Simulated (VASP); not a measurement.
Computed with PBEsol GGA, VASP's PBE PAW potentials (set 64) (plane waves; VASP 6.6.1).

Input for VASP

### INCAR
```
LCHARG=.False.
LREAL=.False.   ! projection in real space or not
SIGMA=0.05   ! width (eV)
SYSTEM=P
ISMEAR=0   ! Gaussian
GGA=PS
EDIFF=1E-7   ! SCF stop (eV)
LASPH=.True.   ! aspherical one-centre terms
ICHARG=11
ALGO=Normal   ! blocked Davidson
NELM=100   ! most electronic steps
LORBIT=11   ! lm-projected
ENCUT=400
PREC=Accurate
LWAVE=.False.
```

File POSCAR:
```
P
1
    1.7209282392     0.9935777932     2.9476278934
   -1.7209282392     0.9935777932     2.9476278934
   -0.0000000000    -1.9871566559     2.9476278904
P
2
Direct
  0.2330117597   0.2330117597   0.2330117600
  0.7669882403   0.7669882403   0.7669882400
```

### KPOINTS
```
k-points along high-symmetry lines
12
Line-mode
Reciprocal
  0.000000   0.000000   0.000000 ! GAMMA
  0.500000   0.500000   0.500000 ! T

  0.500000   0.500000   0.500000 ! T
  0.768710   0.231290   0.500000 ! H_2

  0.500000  -0.231290   0.231290 ! H_0
  0.500000   0.000000   0.000000 ! L

  0.500000   0.000000   0.000000 ! L
  0.000000   0.000000   0.000000 ! GAMMA

  0.000000   0.000000   0.000000 ! GAMMA
  0.365645  -0.365645   0.000000 ! S_0

  0.634355   0.000000   0.365645 ! S_2
  0.500000   0.000000   0.500000 ! F

  0.500000   0.000000   0.500000 ! F
  0.000000   0.000000   0.000000 ! GAMMA
```

POTCAR, in this order: P (PBE.64 set). Program: vasp_std. Read from the step before: CHGCAR.

What VASP printed:

File OUTCAR:
```
 ion  position               nearest neighbor table
   1  0.233  0.233  0.233-   2 2.31   2 2.31   2 2.31   2 2.66   2 2.66   2 2.66
   2  0.767  0.767  0.767-   1 2.31   1 2.31   1 2.31   1 2.66   1 2.66   1 2.66
  LATTYP: Found a trigonal (rhomboedric) cell.
 ALAT       =     3.5548981749
 COS(alpha) =     0.5312932727
 Subroutine PRICEL returns:
 Original cell was already a primitive cell.
 Subroutine GETGRP returns: Found 12 space group operations
The static configuration has the point symmetry D_3d.
The dynamic configuration has the point symmetry D_3d.
 Subroutine INISYM returns: Found 12 space group operations
   k-points           NKPTS =     84   k-points in BZ     NKDIM =     84   number of bands    NBANDS=      9
   number of dos      NEDOS =    301   number of ions     NIONS =      2
   total plane-waves  NPLWV =  13824
   dimension x,y,z NGX =    24 NGY =   24 NGZ =   24
   dimension x,y,z NGXF=    48 NGYF=   48 NGZF=   48
   ions per type =               2
   PREC   = accura    normal or accurate (medium, high low for compatibility)
   ISTART =      0    job   : 0-new  1-cont  2-samecut
   ICHARG =     11    charge: 1-file 2-atom 10-const
   ISPIN  =      1    spin polarized calculation?
   LNONCOLLINEAR =      F non collinear calculations
   LSORBIT =      F    spin-orbit coupling
   INIWAV =      1    electr: 0-lowe 1-rand  2-diag
...
```

**OSZICAR**
```
       N       E                     dE             d eps       ncg     rms          rms(c)
DAV:   1     0.206568084156E+02    0.20657E+02   -0.40599E+03  1536   0.767E+02
DAV:   2    -0.717554986075E+01   -0.27832E+02   -0.26688E+02  2398   0.115E+02
DAV:   3    -0.795275481865E+01   -0.77720E+00   -0.74899E+00  1931   0.201E+01
DAV:   4    -0.795699779267E+01   -0.42430E-02   -0.42415E-02  2269   0.163E+00
DAV:   5    -0.795701869883E+01   -0.20906E-04   -0.20905E-04  1950   0.807E-02
DAV:   6    -0.795701900452E+01   -0.30570E-06   -0.30504E-06  2257   0.802E-03
DAV:   7    -0.795701900613E+01   -0.16106E-08   -0.25855E-08  1990   0.589E-04
   1 F= -.79570190E+01 E0= -.79565644E+01  d E =-.909239E-03
```

OUTCAR:
```
 val. band max:        9.2643006738   @ k =   0.5489   0.4511   0.5000

 cond. band min:       9.2903732230   @ k =   0.1364   0.0000   0.1364



 k-point     1 :       0.0000    0.0000    0.0000
  band No.  band energies     occupation
      1      -7.1982      2.00000
      2       6.8018      2.00000
      3       6.8605      2.00000
      4       6.8605      2.00000
      5       7.0295      2.00000
      6      11.7249      0.00000
      7      12.8247      0.00000
      8      12.8247      0.00000
      9      15.0480      0.00000

 k-point     2 :       0.0455    0.0455    0.0455
  band No.  band energies     occupation
      1      -7.1675      2.00000
      2       5.9645      2.00000
      3       6.8561      2.00000
      4       6.8561      2.00000
      5       7.7947      2.00000
      6      11.7438      0.00000
      7      12.7212      0.00000
      8      12.7212      0.00000
      9      14.9248      0.00000

 k-point     3 :       0.0909    0.0909    0.0909
  band No.  band energies     occupation
      1      -7.0754      2.00000
      2       4.9882      2.00000
      3       6.8446      2.00000
      4       6.8446      2.00000
      5       8.5418      2.00000
      6      11.8102      0.00000
      7      12.4083      0.00000
      8      12.4083      0.00000
      9      14.8473      0.00000

 k-point     4 :       0.1364    0.1364    0.1364
  band No.  band energies     occupation
      1      -6.9229      2.00000
      2       4.0001      2.00000
      3       6.8306      2.00000
      4       6.8306      2.00000
      5       9.1156      2.00000
      6      11.9385      0.00000
      7      11.9385      0.00000
      8      11.9387      0.00000
      9      14.9993      0.00000

 k-point     5 :       0.1818    0.1818    0.1818
  band No.  band energies     occupation
      1      -6.7111      2.00000
      2       3.0217      2.00000
      3       6.8204      2.00000
      4       6.8204      2.00000
...
```

The density is held fixed in this step, so its total energy and stress have no physical meaning. The crystal comes out as a metal: bands cross the Fermi level, and the "val. band max" and "cond. band min" that VASP prints are only the nearest filled and empty levels at the sampled k-points, not the edges of a gap.

The structure was generated: P was put into the A7 type (R-3m), which need not be its known phase. It was relaxed first, which changed the volume by +15 %.
